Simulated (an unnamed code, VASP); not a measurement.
# Cross-check of InS between VASP and the unnamed code

One calculation is typed for both programs; each brings its own data sets. How far apart do they land? The cell is taken from a series of runs on this material, whose earlier steps may have relaxed, scaled, displaced or heated it; both programs get it as it stands.

Program: the unnamed code. Level of theory: plane waves, with VASP 6.6.1 beside it; PBEsol. Results are calculated unless marked as measured.

## (1) The starting structure

The cell holds 4 atoms: 2 In and 2 S. Its edges and angles: a = 4.036 Å, b = 4.036 Å, c = 33.700 Å, α = 90.0°, β = 90.0°, γ = 120.0°. Vacuum lies along c.

## (2) VASP: zone-centre phonons, PBEsol

Second derivatives magnify differences that forces hide, and they need a tight electronic threshold.

Lines of VASP's logs that name or quote its potential files are left out.

Contents of INCAR:

```
SYSTEM = InS
PREC = Accurate
ENCUT = 500
EDIFF = 1E-08
NELM = 120
ISMEAR = 0
SIGMA = 0.01
LREAL = .FALSE.
ALGO = Normal
GGA = PS
NBANDS = 25
LORBIT = 11
LWAVE = .FALSE.
LCHARG = .FALSE.
ISIF = 2
IBRION = 8
LASPH = .TRUE.
GGA_COMPAT = .FALSE.
EFERMI = MIDGAP
NELMDL = -8
KPAR = 2
```

Contents of POSCAR:

```
InS
1.0
    4.0364112295      0.0000000000      0.0000000000
   -2.0182056148      3.4956346649      0.0000000000
    0.0000000000      0.0000000000     33.7000000000
In S
2 2
Direct
    0.3333333333      0.6666666667      0.3677762027
    0.3333333333      0.6666666667      0.2850427884
    0.6666666666      0.3333333334      0.3996219439
    0.6666666666      0.3333333334      0.2531970472
```

Contents of KPOINTS:

```
Automatic mesh
0
Gamma
9 9 1
0 0 0
```

PAW data sets: In_d and S (PBE family, release 64).

The run is started by

```
$ mpirun -np 2 vasp_std
```

Numbers of over 12 decimals in the logs are rounded to 6 here.

Output:

```text
[banner, memory and clock lines left out]
running    2 mpi-ranks, on    1 nodes
 distrk:  each k-point on    1 cores,    2 groups
 distr:  one band on    1 cores,    1 groups

 POSCAR found type information on POSCAR InS
 POSCAR found :  2 types and       4 ions
|                                                                             |
|               ----> ADVICE to this user running VASP <----                  |
|                                                                             |
|     You enforced a specific xc type in the INCAR file but a different       |
|     [... a line on the potential file left out ...]
|     I HOPE YOU KNOW WHAT YOU ARE DOING!                                     |
|                                                                             |

 LDA part: xc-table for (Slater+PW92), standard interpolation
 POSCAR, INCAR and KPOINTS ok, starting setup
 FFT: planning ... GRIDC
 FFT: planning ... GRID_SOFT
 FFT: planning ... GRID
 WAVECAR not read
 entering main loop
       N       E                     dE             d eps       ncg     rms          rms(c)
DAV:   1     0.299255763813E+03    0.29926E+03   -0.14552E+04   680   0.112E+03
DAV:   2     0.198830540034E+02   -0.27937E+03   -0.27575E+03   732   0.285E+02
DAV:   3    -0.165629956804E+02   -0.36446E+02   -0.36240E+02   820   0.124E+02
DAV:   4    -0.173989295541E+02   -0.83593E+00   -0.83446E+00   751   0.250E+01
DAV:   5    -0.174303473431E+02   -0.31418E-01   -0.31415E-01   959   0.440E+00
DAV:   6    -0.174310920361E+02   -0.74469E-03   -0.74468E-03   887   0.568E-01
DAV:   7    -0.174311112557E+02   -0.19220E-04   -0.19220E-04   960   0.990E-02
DAV:   8    -0.174311118847E+02   -0.62894E-06   -0.62879E-06   911   0.170E-02    0.821E+00
DAV:   9    -0.166734159810E+02    0.75770E+00   -0.17346E+00   794   0.212E+01    0.550E+00
DAV:  10    -0.166586518213E+02    0.14764E-01   -0.72538E-01   873   0.587E+00    0.137E+00
DAV:  11    -0.166482063110E+02    0.10446E-01   -0.86081E-02   901   0.335E+00    0.104E+00
DAV:  12    -0.166489242270E+02   -0.71792E-03   -0.98527E-03   674   0.551E-01    0.218E-01
DAV:  13    -0.166488371351E+02    0.87092E-04   -0.13875E-03   950   0.377E-01    0.157E-01
DAV:  14    -0.166490127479E+02   -0.17561E-03   -0.50625E-04   700   0.189E-01    0.421E-02
[...]
DAV:  25    -0.166491574413E+02   -0.65853E-06   -0.12271E-08   548   0.638E-04    0.192E-04
DAV:  26    -0.166491579635E+02   -0.52223E-06   -0.67315E-09   484   0.320E-04    0.245E-04
DAV:  27    -0.166491582107E+02   -0.24718E-06   -0.13606E-09   555   0.216E-04    0.416E-05
DAV:  28    -0.166491584556E+02   -0.24493E-06   -0.21588E-09   486   0.174E-04    0.545E-05
DAV:  29    -0.166491585913E+02   -0.13571E-06   -0.12111E-09   530   0.141E-04    0.409E-05
DAV:  30    -0.166491586192E+02   -0.27869E-07    0.11951E-10   522   0.101E-04    0.150E-05
DAV:  31    -0.166491586308E+02   -0.11575E-07    0.34090E-10   434   0.483E-05    0.722E-06
DAV:  32    -0.166491586344E+02   -0.36289E-08    0.38983E-10   433   0.303E-05
   1 F= -.16649159E+02 E0= -.16649159E+02  d E =0.000000E+00
 Linear response reoptimize wavefunctions to high precision
DAV:   1    -0.166491586362E+02   -0.18281E-08    0.42253E-10   441   0.227E-05
DAV:   2    -0.166491586362E+02    0.32742E-10    0.42721E-10   389   0.116E-05
 Linear response DOF=           4
 Linear response progress:
  Degree of freedom:   1/  4
       N       E                     dE             d eps       ncg     rms          rms(c)
RMM:   1    -0.231471532843E+00   -0.23147E+00   -0.97269E-02  2943   0.438E+00
RMM:   2    -0.233542497461E+00   -0.20710E-02   -0.18524E-02  3286   0.103E+00    0.115E-01
RMM:   3    -0.233581546566E+00   -0.39049E-04   -0.24346E-03  3766   0.340E-01    0.513E-02
RMM:   4    -0.233442163954E+00    0.13938E-03   -0.23905E-04  3815   0.118E-01    0.340E-02
RMM:   5    -0.233401402485E+00    0.40761E-04   -0.29958E-05  3831   0.450E-02    0.495E-03
RMM:   6    -0.233396329272E+00    0.50732E-05   -0.99098E-06  4008   0.192E-02    0.225E-03
RMM:   7    -0.233398940450E+00   -0.26112E-05   -0.11680E-07  4090   0.656E-03    0.174E-03
RMM:   8    -0.233401539789E+00   -0.25993E-05    0.10407E-06  3910   0.293E-03    0.429E-04
RMM:   9    -0.233400808434E+00    0.73136E-06    0.10521E-06  4121   0.138E-03    0.418E-04
RMM:  10    -0.233400651371E+00    0.15706E-06    0.23404E-07  4132   0.737E-04    0.163E-04
RMM:  11    -0.233400730350E+00   -0.78979E-07    0.16447E-07  4231   0.399E-04    0.131E-04
RMM:  12    -0.233400556744E+00    0.17361E-06    0.13738E-07  4076   0.224E-04    0.571E-05
RMM:  13    -0.233400581468E+00   -0.24724E-07    0.73759E-08  4419   0.134E-04    0.555E-05
RMM:  14    -0.233400584799E+00   -0.33310E-08    0.42159E-08  4007   0.813E-05    0.675E-05
 first order change of Fermi-energy   0.71153E-05
 force on displaced ion       1 direction 1 :  -4.859   0.000   0.000
 Linear response progress:
  Degree of freedom:   2/  4
       N       E                     dE             d eps       ncg     rms          rms(c)
RMM:   1    -0.250660592460E+00   -0.25066E+00   -0.82948E-02   823   0.466E+00
RMM:   2    -0.253241579645E+00   -0.25810E-02   -0.23486E-02   934   0.120E+00    0.160E-01
RMM:   3    -0.253109529381E+00    0.13205E-03   -0.33535E-03  1104   0.431E-01    0.634E-02
RMM:   4    -0.252868462175E+00    0.24107E-03   -0.35804E-04  1133   0.137E-01    0.456E-02
RMM:   5    -0.252728519333E+00    0.13994E-03   -0.49170E-05  1122   0.551E-02    0.239E-02
RMM:   6    -0.252669423707E+00    0.59096E-04   -0.14544E-05  1135   0.293E-02    0.557E-03
RMM:   7    -0.252696034214E+00   -0.26611E-04   -0.39401E-06  1115   0.106E-02    0.425E-03
RMM:   8    -0.252708503083E+00   -0.12469E-04    0.15525E-06  1121   0.571E-03    0.206E-03
RMM:   9    -0.252705487072E+00    0.30160E-05    0.13689E-06  1170   0.270E-03    0.205E-03
RMM:  10    -0.252705348546E+00    0.13853E-06    0.48638E-07  1217   0.113E-03    0.303E-03
RMM:  11    -0.252705914282E+00   -0.56574E-06    0.62956E-07   974   0.958E-04    0.146E-03
RMM:  12    -0.252705338233E+00    0.57605E-06    0.29251E-07  1154   0.501E-04    0.121E-03
RMM:  13    -0.252705431970E+00   -0.93736E-07    0.42744E-07  1014   0.334E-04    0.628E-04
RMM:  14    -0.252705148536E+00    0.28343E-06   -0.72365E-08  1082   0.306E-04    0.109E-04
RMM:  15    -0.252705194406E+00   -0.45870E-07    0.99691E-08  1193   0.140E-04    0.799E-05
RMM:  16    -0.252705235454E+00   -0.41048E-07    0.82891E-08  1159   0.119E-04    0.904E-05
RMM:  17    -0.252705229393E+00    0.60616E-08    0.64698E-08  1176   0.757E-05    0.116E-04
 first order change of Fermi-energy   0.51041E+00
 force on displaced ion       1 direction 3 :  -0.000  -0.000 -10.331
 Linear response progress:
  Degree of freedom:   3/  4
       N       E                     dE             d eps       ncg     rms          rms(c)
RMM:   1    -0.107079024053E+00   -0.10708E+00    0.16154E-02  4311   0.185E+00
RMM:   2    -0.102600572082E+00    0.44785E-02   -0.36147E-03  3313   0.624E-01    0.173E-01
RMM:   3    -0.103327069711E+00   -0.72650E-03   -0.13329E-03  3750   0.241E-01    0.585E-02
RMM:   4    -0.103573756203E+00   -0.24669E-03   -0.21849E-04  3699   0.893E-02    0.215E-02
RMM:   5    -0.103656815215E+00   -0.83059E-04   -0.24832E-05  3958   0.318E-02    0.103E-02
RMM:   6    -0.103651816609E+00    0.49986E-05   -0.20218E-06  3914   0.880E-03    0.404E-03
RMM:   7    -0.103656517710E+00   -0.47011E-05   -0.70459E-08  3924   0.361E-03    0.144E-03
RMM:   8    -0.103662265445E+00   -0.57477E-05   -0.33173E-07  3974   0.146E-03    0.534E-04
RMM:   9    -0.103661428780E+00    0.83667E-06    0.16081E-06  4154   0.526E-04    0.177E-04
RMM:  10    -0.103661014148E+00    0.41463E-06   -0.58883E-07  4321   0.199E-04    0.847E-05
RMM:  11    -0.103661045238E+00   -0.31090E-07   -0.22035E-07  3794   0.906E-05    0.671E-05
RMM:  12    -0.103661072463E+00   -0.27225E-07   -0.11515E-08  4261   0.524E-05    0.109E-05
RMM:  13    -0.103661029794E+00    0.42668E-07   -0.86542E-09  3938   0.324E-05    0.175E-05
RMM:  14    -0.103661025782E+00    0.40126E-08   -0.53627E-09  3899   0.251E-05    0.773E-06
 first order change of Fermi-energy  -0.34539E-04
 force on displaced ion       3 direction 1 :  -5.074  -0.001  -0.000
 Linear response progress:
  Degree of freedom:   4/  4
       N       E                     dE             d eps       ncg     rms          rms(c)
RMM:   1    -0.134912898499E+00   -0.13491E+00    0.29136E-02  1188   0.177E+00
RMM:   2    -0.132683543158E+00    0.22294E-02   -0.38160E-03   993   0.555E-01    0.165E-01
RMM:   3    -0.132757043785E+00   -0.73501E-04   -0.11437E-03  1123   0.225E-01    0.593E-02
RMM:   4    -0.132793379721E+00   -0.36336E-04   -0.17797E-04  1128   0.720E-02    0.333E-02
RMM:   5    -0.132800767516E+00   -0.73878E-05   -0.82142E-05  1152   0.376E-02    0.129E-02
RMM:   6    -0.132773070610E+00    0.27697E-04   -0.17254E-05  1116   0.139E-02    0.641E-03
RMM:   7    -0.132759890679E+00    0.13180E-04   -0.26647E-06  1131   0.464E-03    0.358E-03
RMM:   8    -0.132763400800E+00   -0.35101E-05    0.19156E-06  1028   0.234E-03    0.161E-03
RMM:   9    -0.132762402862E+00    0.99794E-06   -0.30574E-06  1159   0.166E-03    0.649E-04
RMM:  10    -0.132761169483E+00    0.12334E-05   -0.12346E-06  1140   0.716E-04    0.656E-04
RMM:  11    -0.132760221963E+00    0.94752E-06   -0.90730E-07  1120   0.380E-04    0.114E-04
RMM:  12    -0.132760316316E+00   -0.94353E-07   -0.96241E-08  1099   0.216E-04    0.873E-05
RMM:  13    -0.132760059387E+00    0.25693E-06    0.59143E-07  1149   0.199E-04    0.164E-04
RMM:  14    -0.132760058837E+00    0.55073E-09    0.19075E-07  1190   0.882E-05    0.122E-04
[...]
RMM:  18    -0.132760139370E+00   -0.55546E-07    0.25792E-07  1176   0.565E-05    0.204E-05
RMM:  19    -0.132760146160E+00   -0.67900E-08    0.25036E-07  1153   0.328E-05    0.849E-06
RMM:  20    -0.132760155032E+00   -0.88723E-08    0.20926E-07  1073   0.296E-05    0.277E-06
RMM:  21    -0.132760160725E+00   -0.56928E-08    0.23068E-07  1074   0.263E-05    0.879E-07
RMM:  22    -0.132760161508E+00   -0.78304E-09    0.23290E-07  1081   0.254E-05    0.163E-06
RMM:  23    -0.132760165468E+00   -0.39601E-08    0.20613E-07  1009   0.244E-05    0.164E-06
RMM:  24    -0.132760167094E+00   -0.16258E-08    0.21370E-07  1025   0.241E-05    0.349E-07
RMM:  25    -0.132760166824E+00    0.26946E-09    0.22169E-07   865   0.237E-05    0.454E-08
 first order change of Fermi-energy  -0.52254E+00
 force on displaced ion       3 direction 3 :   0.000   0.000  -5.614
 Linear response finished
```

From OUTCAR (step 2):

```text
ion  position               nearest neighbor table
   1  0.333  0.667  0.368-   3 2.57   3 2.57   3 2.57   2 2.79
   2  0.333  0.667  0.285-   4 2.57   4 2.57   4 2.57   1 2.79
   3  0.667  0.333  0.400-   1 2.57   1 2.57   1 2.57
   4  0.667  0.333  0.253-   2 2.57   2 2.57   2 2.57

  LATTYP: Found a hexagonal cell.
 ALAT       =     4.0364112295
 C/A-ratio  =     8.3490006553

 Subroutine GETGRP returns: Found 12 space group operations
 (whereof  6 operations were pure point group operations)

The static configuration has the point symmetry C_3v.
 The point group associated with its full space group is D_3h.

 Found     12 irreducible k-points:

   k-points           NKPTS =     12   k-points in BZ     NKDIM =     12   number of bands    NBANDS=     25

   dimension x,y,z NGX =    30 NGY =   30 NGZ =  250
   dimension x,y,z NGXF=    60 NGYF=   60 NGZF=  500

   ENCUT  =  500.0 eV  36.75 Ry    6.06 a.u.   7.36  7.36 61.44*2*pi/ulx,y,z

   NELECT =      38.0000    total number of electrons

 k-points in reciprocal lattice and weights: Automatic mesh
   0.00000000  0.00000000  0.00000000       0.012
   0.11111111 -0.00000000  0.00000000       0.074
   0.22222222 -0.00000000  0.00000000       0.074
   0.33333333 -0.00000000  0.00000000       0.074
   0.44444444 -0.00000000  0.00000000       0.074
   0.11111111  0.11111111  0.00000000       0.074
   0.22222222  0.11111111  0.00000000       0.148
   0.33333333  0.11111111  0.00000000       0.148
   0.44444444  0.11111111  0.00000000       0.074
   0.22222222  0.22222222  0.00000000       0.074
   0.33333333  0.22222222  0.00000000       0.148
   0.33333333  0.33333333  0.00000000       0.025

 average (electrostatic) potential at core
       1-104.1993       2-104.1993       3 -94.6502       4 -94.6502

  Total       -2.9008014     -2.9008014     -0.0188230      0.0000000     -0.0000000      0.0000000
  in kB       -9.7741104     -9.7741104     -0.0634230      0.0000000     -0.0000000      0.0000000
  external PRESSURE =      -6.5372146 kB  Pullay stress =       0.0000000 kB

  energy-cutoff  :      500.00
  volume of cell :      475.50
      direct lattice vectors                 reciprocal lattice vectors
     4.036411229  0.000000000  0.000000000     0.247744827  0.143035542  0.000000000
    -2.018205615  3.495634665  0.000000000     0.000000000  0.286071085  0.000000000
     0.000000000  0.000000000 33.700000000     0.000000000  0.000000000  0.029673591

 POSITION                                       TOTAL-FORCE (eV/Angst)
 -----------------------------------------------------------------------------------
     -0.00000      2.33042     12.39406         0.000000      0.000000     -0.014853
     -0.00000      2.33042      9.60594         0.000000      0.000000      0.014853
      2.01821      1.16521     13.46726        -0.000000      0.000000      0.012330
      2.01821      1.16521      8.53274         0.000000     -0.000000     -0.012330
 -----------------------------------------------------------------------------------
    total drift:                                0.000000     -0.000000     -0.000081

 Eigenvectors and eigenvalues of the dynamical matrix
 ----------------------------------------------------

   1 f  =    7.719690 THz    48.504241 2PiTHz  257.501133 cm-1    31.926057 meV
             X         Y         Z           dx          dy          dz
     -0.000000  2.330423 12.394058    -0.000000   -0.000000    0.433349
     -0.000000  2.330423  9.605942    -0.000000   -0.000000   -0.433349
      2.018206  1.165212 13.467260     0.000000    0.000000   -0.558756
      2.018206  1.165212  8.532740     0.000000    0.000000    0.558756

   2 f  =    7.378162 THz    46.358357 2PiTHz  246.108984 cm-1    30.513611 meV
             X         Y         Z           dx          dy          dz
     -0.000000  2.330423 12.394058    -0.000000    0.000000    0.330663
     -0.000000  2.330423  9.605942    -0.000000    0.000000    0.330663
      2.018206  1.165212 13.467260     0.000000   -0.000000   -0.625030
      2.018206  1.165212  8.532740     0.000000   -0.000000   -0.625030

   3 f  =    6.972721 THz    43.810895 2PiTHz  232.584921 cm-1    28.836842 meV
             X         Y         Z           dx          dy          dz
     -0.000000  2.330423 12.394058     0.158128   -0.290014    0.000000
     -0.000000  2.330423  9.605942     0.158128   -0.290014    0.000000
      2.018206  1.165212 13.467260    -0.299294    0.548918   -0.000000
      2.018206  1.165212  8.532740    -0.299294    0.548918   -0.000000

   4 f  =    6.972721 THz    43.810895 2PiTHz  232.584921 cm-1    28.836842 meV
             X         Y         Z           dx          dy          dz
     -0.000000  2.330423 12.394058    -0.290014   -0.158128   -0.000000
     -0.000000  2.330423  9.605942    -0.290014   -0.158128    0.000000
      2.018206  1.165212 13.467260     0.548918    0.299294   -0.000000
      2.018206  1.165212  8.532740     0.548918    0.299294   -0.000000

   5 f  =    6.912669 THz    43.433579 2PiTHz  230.581810 cm-1    28.588488 meV
             X         Y         Z           dx          dy          dz
     -0.000000  2.330423 12.394058     0.144813   -0.265595   -0.000000
     -0.000000  2.330423  9.605942    -0.144813    0.265595   -0.000000
      2.018206  1.165212 13.467260    -0.305956    0.561141    0.000000
      2.018206  1.165212  8.532740     0.305956   -0.561141    0.000000

   6 f  =    6.912669 THz    43.433579 2PiTHz  230.581810 cm-1    28.588488 meV
             X         Y         Z           dx          dy          dz
     -0.000000  2.330423 12.394058    -0.265595   -0.144813    0.000000
     -0.000000  2.330423  9.605942     0.265595    0.144813   -0.000000
      2.018206  1.165212 13.467260     0.561141    0.305956    0.000000
      2.018206  1.165212  8.532740    -0.561141   -0.305956    0.000000

   7 f  =    3.940301 THz    24.757644 2PiTHz  131.434307 cm-1    16.295770 meV
             X         Y         Z           dx          dy          dz
     -0.000000  2.330423 12.394058    -0.000000    0.000000   -0.558756
     -0.000000  2.330423  9.605942     0.000000   -0.000000    0.558756
      2.018206  1.165212 13.467260     0.000000   -0.000000   -0.433349
      2.018206  1.165212  8.532740    -0.000000   -0.000000    0.433349

   8 f  =    1.275503 THz     8.014222 2PiTHz   42.546204 cm-1     5.275055 meV
             X         Y         Z           dx          dy          dz
     -0.000000  2.330423 12.394058    -0.305998    0.561118    0.000000
     -0.000000  2.330423  9.605942     0.305998   -0.561118    0.000000
      2.018206  1.165212 13.467260    -0.144833    0.265585    0.000000
      2.018206  1.165212  8.532740     0.144833   -0.265585    0.000000

   9 f  =    1.275503 THz     8.014222 2PiTHz   42.546204 cm-1     5.275055 meV
             X         Y         Z           dx          dy          dz
     -0.000000  2.330423 12.394058    -0.561118   -0.305998   -0.000000
     -0.000000  2.330423  9.605942     0.561118    0.305998   -0.000000
      2.018206  1.165212 13.467260    -0.265585   -0.144833   -0.000000
      2.018206  1.165212  8.532740     0.265585    0.144833   -0.000000

  10 f/i=    0.000676 THz     0.004250 2PiTHz    0.022563 cm-1     0.002797 meV
             X         Y         Z           dx          dy          dz
     -0.000000  2.330423 12.394058    -0.499433   -0.376104    0.000000
     -0.000000  2.330423  9.605942    -0.499433   -0.376104    0.000000
      2.018206  1.165212 13.467260    -0.263869   -0.198710    0.000000
      2.018206  1.165212  8.532740    -0.263869   -0.198710    0.000000

  11 f/i=    0.000676 THz     0.004250 2PiTHz    0.022563 cm-1     0.002797 meV
             X         Y         Z           dx          dy          dz
     -0.000000  2.330423 12.394058    -0.376104    0.499433   -0.000000
     -0.000000  2.330423  9.605942    -0.376104    0.499433   -0.000000
      2.018206  1.165212 13.467260    -0.198710    0.263869   -0.000000
      2.018206  1.165212  8.532740    -0.198710    0.263869   -0.000000

  12 f/i=    0.003305 THz     0.020764 2PiTHz    0.110233 cm-1     0.013667 meV
             X         Y         Z           dx          dy          dz
     -0.000000  2.330423 12.394058     0.000000    0.000000    0.625030
     -0.000000  2.330423  9.605942     0.000000    0.000000    0.625030
      2.018206  1.165212 13.467260     0.000000    0.000000    0.330663
      2.018206  1.165212  8.532740     0.000000    0.000000    0.330663

 ELASTIC MODULI CONTR FROM IONIC RELAXATION (kBar)
 Direction    XX          YY          ZZ          XY          YZ          ZX
 --------------------------------------------------------------------------------
 XX         -71.6041    -42.1551    -48.3487      0.0000      0.0000      0.0000
 YY         -42.1551    -71.6041    -48.3487      0.0000     -0.0000     -0.0000
 ZZ         -48.3487    -48.3487   -183.5899      0.0000      0.0000      0.0000
 XY           0.0000      0.0000      0.0000    -14.7245     -0.0000      0.0000
 YZ           0.0000     -0.0000      0.0000     -0.0000    -61.1392      0.0000
 ZX           0.0000     -0.0000      0.0000      0.0000      0.0000    -68.4795
 --------------------------------------------------------------------------------
```

(Part 1 of 2 ends here.)

[Lines on the potential files, build, host, timing and source positions are cut from VASP's logs without a mark.]

[Logs are printed without paths, hosts, clocks, repeated set-up lines and the standing remarks that a program may print on its own settings, such as how far it seeks lower states.]

[Hosts, paths, dates, database ids (printed as entryN), source tags and the programs' standing remarks are cut or masked in the printed files.]

[VASP runs that did not converge can be left out without a line of their own.]
